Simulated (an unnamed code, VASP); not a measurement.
# BiAs: VASP beside the unnamed code, part 2 of 2

Aim: how closely do two programs agree when they are given the same cell, functional and k mesh? The cell is generated by rule, not measured, and may not be a known phase. The cell is taken from a series of runs on this material, whose earlier steps may have relaxed, scaled, displaced or heated it; both programs get it as it stands.

VASP 6.6.1 and the unnamed code.

So far: The structure; VASP: relaxation of cell and atoms, PBE.

The structure was built from a prototype and need not be the compound's stable phase.

## Step 3: unnamed code: relaxation of cell and atoms, PBE

Level of this step: the unnamed code beside VASP: Kohn-Sham DFT, plane waves, PBE (unnamed code).

The unnamed code runs on its default PAW (the set named soft_2) files.

The same cell, functional, mesh and smearing now go to the unnamed code, which takes its cutoff from its data sets.

input.yaml

```yaml
crystal:
  lattice:
    - [8.7376796389, 0.0, 0.0]
    - [0.0, 4.2590646499, 0.0]
    - [0.0, 0.0, 6.1239959318]
  atoms:
    - { symbol: Bi, position: [0.8464170734, 0.75, 0.7343506464] }
    - { symbol: Bi, position: [0.1535829266, 0.25, 0.2656493536] }
    - { symbol: Bi, position: [0.3464170734, 0.75, 0.7656493536] }
    - { symbol: Bi, position: [0.6535829266, 0.25, 0.2343506464] }
    - { symbol: As, position: [0.3746463492, 0.75, 0.2348159175] }
    - { symbol: As, position: [0.1253536508, 0.25, 0.7348159175] }
    - { symbol: As, position: [0.6253536508, 0.25, 0.7651840825] }
    - { symbol: As, position: [0.8746463492, 0.75, 0.2651840825] }
kpoints:
  mp_grid: { grid: [4, 8, 6] }
hamiltonian:
  xc: pbe
scf:
  occupations: { method: methfessel_paxton, width: 0.2 }
output:
  forces: true
  stress: true
  eigenvalues: true
relax:
  adjacent_minimum: "off"
  f_tol: 0.001
  max_steps: 60
  cell: { stress_tol: 0.01 }
```

On the command line:

```bash
$ dft run input.yaml --threads 4 --pin off --max-ram 7168MiB --backend cpu --events-out ev --progress --plain --runs-dir out
```

Numbers of over 12 decimals in the logs are rounded to 6 here.

The program printed:

```text
Engine: dft, aarch64-unknown-linux-gnu
Pseudopotentials: kind: paw
Pseudopotential: Bi, paw, valence charge 15, recommended cutoff 420 eV (normal), Bi.paw
Pseudopotential: As, paw, valence charge 15, recommended cutoff 420 eV (normal), As.paw
Functional definition: PBE
  parameter kappa = 0.804
  parameter beta = 0.066725
  exchange = pbe_x(kappa = kappa, mu = beta*pi^2/3)
  correlation = pbe_c(beta = beta)
Crystal: 8 atoms, lattice volume = 227.900 Å³
Basis set: ecut = 420 eV, 4439 PW (Γ), exchange–correlation on 120×60×90 points (8 copies of the dense FFT grid, shifted against one another)
Bands: 72, of which v1, the nominal top of the filled ones, is band 60 counted from 1 (59 counted from 0)
Symmetry: 8 space group operations
Space group: Pnma (ITA 62), of the structure as read, at distance tolerance 6.1e-5 Å
k-points: 60 of 192
Non-local potential: Bi, projectors of the file, l = 0: 2, l = 1: 2, l = 2: 2, l = 3: 2
Non-local potential: As, projectors of the file, l = 0: 2, l = 1: 2, l = 2: 3, l = 3: 1
PAW form: soft (Blöchl's): semilocal exchange-correlation on the pseudo side does not see the compensation charge
PAW one-centre angular grid: Bi, 590 points (default); XC on 64 Gauss nodes
PAW one-centre angular grid: As, 590 points (default); XC on 64 Gauss nodes
Initial density: superposition of atomic densities (neutral atoms: chi_scale 0, normalization atom), corrected by the library's trained network
Initial wavefunctions: pseudopotential atomic-orbital guess
Functional: x = pbe(κ = 0.804, μ = 0.219515), c = pbe(β = 0.066725)
SCF iter   1: F=—  HF=-69010.609705 eV  |F-HF|=—  |Δ(HF+E_count)|=         —  Δρ=1.78e-3  dr2=8.98e-3  ethr=1.77e-3  ⟨swp⟩=6.1  Hψ=15459  notcnv=0
preconditioner: auto → Kerker (q_TF=auto, 2.452 Å⁻¹)  [metal: Δε(μ)=0.043 eV  Ē_g=8.472 eV  σ=0.200 eV  W_gap=0.18  n_scr=56 (ndim 8)  ℏωp=15.6 eV  f_vac=0.007  D(μ)=0.41/eV (n_scr^D=0)]
SCF iter   2: F=—  HF=-69010.605087 eV  |F-HF|=—  |Δ(HF+E_count)|=   4.62e-3  S|Δr|=    0.00e0  Δρ=1.01e-3  dr2=3.02e-3  ethr=7.48e-6  ⟨swp⟩=2.2  Hψ=8547  notcnv=0
SCF iter   3: F=—  HF=-69010.605019 eV  |F-HF|=—  |Δ(HF+E_count)|=   6.78e-5  S|Δr|=    0.00e0  Δρ=3.34e-4  dr2=2.98e-4  ethr=2.52e-6  ⟨swp⟩=2.0  Hψ=7655  notcnv=0
SCF iter   4: F=—  HF=-69010.604891 eV  |F-HF|=—  |Δ(HF+E_count)|=   1.28e-4  S|Δr|=    0.00e0  Δρ=1.71e-4  dr2=9.00e-5  ethr=2.48e-7  ⟨swp⟩=2.0  Hψ=7656  notcnv=0
SCF iter   5: F=—  HF=-69010.604824 eV  |F-HF|=—  |Δ(HF+E_count)|=   6.66e-5  S|Δr|=    0.00e0  Δρ=6.99e-5  dr2=2.27e-5  ethr=7.50e-8  ⟨swp⟩=2.1  Hψ=6386  notcnv=0
SCF iter   6: F=—  HF=-69010.604830 eV  |F-HF|=—  |Δ(HF+E_count)|=   5.46e-6  S|Δr|=    0.00e0  Δρ=3.25e-5  dr2=3.53e-6  ethr=1.89e-8  ⟨swp⟩=2.0  Hψ=7656  notcnv=0
SCF iter   7: F=—  HF=-69010.604830 eV  |F-HF|=—  |Δ(HF+E_count)|=   1.95e-8  S|Δr|=    0.00e0  Δρ=8.52e-6  dr2=2.95e-7  ethr=2.94e-9  ⟨swp⟩=2.0  Hψ=7656  notcnv=0
SCF iter   8: F=-69010.604830 eV  HF=-69010.604830 eV  |F-HF|=1.95e-9  |Δ(HF+E_count)|=   2.06e-8  S|Δr|=    0.00e0  Δρ=2.09e-6  dr2=2.45e-8  ethr=8.33e-11  ⟨swp⟩=9.8  Hψ=18449  notcnv=0
SCF 1 converged in 8 iterations: F = -69010.604830 eV  dr2 = 2.45e-8
  greatest PAW one-centre occupation: 0.999 electrons in one spin orbital (limit 2), on the As atom at site 6 (counted from 0), in its partial waves of l = 2
relax step   1: F+E_penalty+E_count = -69010.60482989 eV  Δ(F+E_penalty+E_count) = +0.000e0 eV  max|allowed force component| = 7.958e-3 eV/Å  Δτ_max = 0.0000 Å  P = -0.023 GPa  Ω = 227.900 Å³  (8 SCF iters, dr2 threshold 1.00e-7 eV, accepted)
[...]
relax step   6: F+E_penalty+E_count = -69010.60501706 eV  Δ(F+E_penalty+E_count) = -6.630e-6 eV  max|allowed force component| = 2.808e-4 eV/Å  Δτ_max = 0.0009 Å  P = -0.000 GPa  Ω = 228.254 Å³  energy of the carried Pulay correction = -6.340e-5 eV  (6 SCF iters, dr2 threshold 1.20e-9 eV, accepted)
[...]
relax step   7: F+E_penalty+E_count = -69010.60507980 eV  Δ(F+E_penalty+E_count) = -6.274e-5 eV  max|allowed force component| = 2.830e-4 eV/Å  Δτ_max = 0.0000 Å  P = -0.000 GPa  Ω = 228.254 Å³  stress off target by 2.07e-3 GPa  SCF on the basis re-selected at this cell (its energy is not comparable with the rows above)  (6 SCF iters)
basis re-selected at this cell: Δ(F+E_penalty+E_count) = -6.274e-5 eV, ΔP = -0.000 GPa vs the last step (what re-selecting the basis moved, of the pressure what is left beyond the Pulay correction that the steps carried, after the strain that the cell walked since its last selection, with what the two solves' SCF thresholds leave and, on support functions, any second-order correction that the steps lacked; it is no m [...]
SCF converged after 6 iterations
Stability not checked: this state was not tested for a lower state beside it, because cold or Methfessel-Paxton smearing, or corrected tetrahedra, fill the levels in a way that the test cannot read (fill_not_monotonic; see scf.lower_state_search)
Free energy (F): -69010.605080 eV
Harris-Foulkes:  -69010.605080 eV  (|F-HF|=1.46e-11)
Internal energy: -69010.615442 eV  (E = F + TS)
E sigma→0 (E₀):  -69010.607670 eV
Entropy (-TS):   0.010362 eV (1.295 meV/atom)
Fermi energy:    9.838042 eV
Step filling:    the computed levels leave a gap of 0.0679 eV = 0.3 smearing widths at the electron count; against every level under it full and every level over it empty, smearing changes F+E_penalty+E_count by +2.552 meV and its σ→0 estimate by -0.038 meV
--- Per-component energies (eV) ---
  E_band       = -1377.665134
  E_kinetic    = 1614.961892
  E_local      = -13186.092178  (includes V_loc(G=0)·N_el)
  E_nonlocal   = -440.694167
  E_hartree    = 5869.917354
  E_xc         = -921.325342
  E_vxc        = -892.608247  (∫ρ·V_xc dr)
  E_paw        = -49991.053150  (= ΣΔE_a)
  E_vpaw       = -213.065492  (= ΣTr[D̂ρ^β])
  E_aug_tail   = -0.001680  (compensation charges beyond the density's cutoff)
  E_ewald      = -11956.328171
  E_smearing   = 0.010362  (= −TS)
  E_closure    = -0.000000  (closes the sum)
  Σ components = -69010.605080   (vs F -69010.605080, Δ=0.00e0)
--- Forces (eV/Å), atoms counted from 1 ---
  atom   1  Bi    -0.00028303     0.00000000     0.00020368
  atom   2  Bi     0.00028303    -0.00000000    -0.00020368
  atom   3  Bi    -0.00028303     0.00000000    -0.00020368
  atom   4  Bi     0.00028303    -0.00000000     0.00020368
  atom   5  As    -0.00009154     0.00000000     0.00020087
  atom   6  As     0.00009154    -0.00000000     0.00020087
  atom   7  As     0.00009154    -0.00000000    -0.00020087
  atom   8  As    -0.00009154     0.00000000    -0.00020087
  max |Σ_I F_I| component: 2.82e-17 eV/Å
--- Stress (GPa, compression-positive) ---
       -0.002068      -0.000000      -0.000000
       -0.000000       0.000064      -0.000000
       -0.000000      -0.000000       0.000679
  P = ⅓ Tr σ = -0.0004 GPa (-0.004 kbar)
--- Band table (eV; the first three rows and the last of 60) ---
  k-point 0: bands = [... 56 lower, 8.3826, 8.6349, 9.2440, 9.3861, 10.4329, 10.8599, 11.2446, 11.7567, ... 8 higher]
  k-point 1: bands = [... 56 lower, 8.6824, 8.7613, 9.2366, 9.5474, 10.3641, 10.6061, 10.9864, 11.5674, ... 8 higher]
  k-point 2: bands = [... 56 lower, 9.0651, 9.0712, 9.3569, 9.8396, 10.1973, 10.3798, 10.4049, 10.4616, ... 8 higher]
  k-point 59: bands = [... 56 lower, 9.2506, 9.2506, 9.2506, 9.2506, 10.4173, 10.4173, 10.4173, 10.4173, ... 8 higher]
--- Relaxed structure (6 steps of the walk, 6 accepted, 1 SCFs on fresh bases) ---
  F+E_penalty+E_count = -69010.60507980 eV   max|allowed force component| = 2.830e-4 eV/Å   (the final SCF, on the basis selected at the relaxed cell)
  cell:  # Å, volume = 228.2541 Å³
    - [8.753598, 0.0, 0.0]
    - [0.0, 4.257867, 0.0]
    - [0.0, 0.0, 6.124065]
  atoms:
    - { symbol: Bi, position: [0.845316, 0.750000, 0.735069] }
    - { symbol: Bi, position: [0.154684, 0.250000, 0.264931] }
    - { symbol: Bi, position: [0.345316, 0.750000, 0.764931] }
    - { symbol: Bi, position: [0.654684, 0.250000, 0.235069] }
    - { symbol: As, position: [0.374806, 0.750000, 0.233584] }
    - { symbol: As, position: [0.125194, 0.250000, 0.733584] }
    - { symbol: As, position: [0.625194, 0.250000, 0.766416] }
    - { symbol: As, position: [0.874806, 0.750000, 0.266416] }
```

Wall time 94 s (4 threads of Arm Neoverse V2, shared host); peak memory 1.1 GiB.

In the SCF lines HF is the Harris–Foulkes energy and dr2 the Hartree energy of the density residual, in eV; the loop may stop once dr2 is under the threshold and the program's other checks hold. Hψ counts applications of the Hamiltonian.

## Step 4: Comparison

Known differences besides the potentials themselves: the data sets hold 120 valence electrons in the unnamed code (on its default PAW (the set named soft_2) files) and 80 in VASP; the cutoff is 420 eV in the unnamed code and 500 eV in VASP; the unnamed code adds a Pulay correction to the stress that steers its cell, VASP none. Total energies have different zeros and are not compared.

The two programs side by side:

```csv
quantity,unnamed code,VASP,difference
volume (Å³),228.25,227.50,+0.33 %
"edge a after relaxation, in the typed setting (Å)",8.754,8.737,+0.19 %
"edge b after relaxation, in the typed setting (Å)",4.258,4.258,+0.01 %
"edge c after relaxation, in the typed setting (Å)",6.124,6.116,+0.13 %
```

## Step 5: Results

| Property | Result |
| --- | --- |
| difference in volume (relaxation of cell and atoms, PBE) | 0.33 % |

What this shows: The difference in volume is 0.33 % (relaxation of cell and atoms, PBE), within the 1.2 % picked in this series as the mark of a large difference, as far as the stopping tolerances let one tell. The data sets hold unlike numbers of valence electrons (120 in the unnamed code and 80 in VASP), so part of the differences may come from the potentials. Such differences can come from data sets, numerical settings and the points named under the comparisons, not from the functional's error against experiment.

[Lines on the potential files, build, host, timing and source positions are cut from VASP's logs without a mark.]

[Logs are printed without paths, hosts, clocks, repeated set-up lines and the standing remarks that a program may print on its own settings, such as how far it seeks lower states.]

[Hosts, paths, dates, database ids (printed as entryN), source tags and the programs' standing remarks are cut or masked in the printed files.]

[VASP runs that did not converge can be left out without a line of their own.]
